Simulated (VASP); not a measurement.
Here is a VASP 6.6.1 calculation.

Contents of INCAR:

```
ALGO = Fast
EDIFF = 1E-6
ENCUT = 520
GGA = PE
ISIF = 2
ISMEAR = -1
ISPIN = 2
LASPH = T
LCHARG = F
LMAXMIX = 4
LORBIT = 11
LREAL = F
LWAVE = F
MAGMOM = 4.5 -4.5 0 0
NBANDS = 25
NELM = 100
PREC = Accurate
SIGMA = 0.05
```

Contents of KPOINTS:

```
k-points
0
Gamma
  5 8 9
```

File POSCAR:

```
FeP
1.0
    0.0000000000      1.5593800000      6.9012400000
   -2.7009400000      0.0000000000      0.0000000000
    0.0000000000     -1.5593800000      3.4506200000
Fe P
2 2
Direct
    0.5000000000      0.0000000000      0.5000000000
    0.0000000000      0.5000000000      0.5000000000
    0.0000000000      0.0000000000      0.0000000000
    0.5000000000      0.5000000000      0.0000000000
```

Potentials or basis: VASP PAW PBE potentials, release 64 (Fe, P).

The run is started by

```bash
$ cat potpaw_PBE.64/Fe/POTCAR potpaw_PBE.64/P/POTCAR > POTCAR
$ mpirun -np 1 vasp_std > vasp.out
```

Task: What does it give for the net moment?

Result: 0.00 μB per cell.

Task: Estimate the site moments.

Result: Fe +0.09, -0.09; P +0.00, -0.00 μB.

Task: What does it give for the band gap on the k mesh?

Result: None (metal or under the smearing width).

Task: Predict the pressure.

Result: 0.3 GPa.

Stress tensor (GPa, compression positive):
```
-0.02  0.00  0.00
 0.00  0.58  0.43
 0.00  0.43  0.38
```

The PBE single point behind this (4 atoms in its input) took 8.7 min of wall time on one MPI rank of Intel Xeon Platinum 8488C (Sapphire Rapids). The host was shared with other jobs, which can slow a run.
